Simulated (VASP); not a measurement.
A cell of Zr (hcp) near equilibrium:

```
CELL_PARAMETERS angstrom
      1.61445    -2.79630     0.00000
      1.61445     2.79630     0.00000
      0.00000     0.00000     5.17331
ATOMIC_POSITIONS crystal
  Zr 0.33333 0.66667 0.25000
  Zr 0.66667 0.33333 0.75000
```

Calculation: PBE GGA, VASP's PBE PAW potentials (set 64) (plane waves; VASP).

| run | ΔE (meV/atom) | σxx | σyy | σzz | largest shear component, with its sign (GPa) | largest force (eV/Å) |
|---|---|---|---|---|---|---|
| as it is | 0.0 | 0.37 | 0.37 | -0.01 | 0.00 | 0.000 |
| after one change | 0.2 | 0.37 | 0.36 | -0.01 | 0.16 | 0.030 |
Stress is in GPa, positive when the cell is compressed.

Task: Which change was made?
(A) uniaxial strain of -1.0 % along x
(B) isotropic strain of +1.5 %
(C) uniaxial strain of +2.0 % along y
(D) atom 1 (Zr) moved by 0.025 Å along x

Result: D, atom 1 (Zr) moved by 0.025 Å along x

The compound is Zr in the hcp structure.
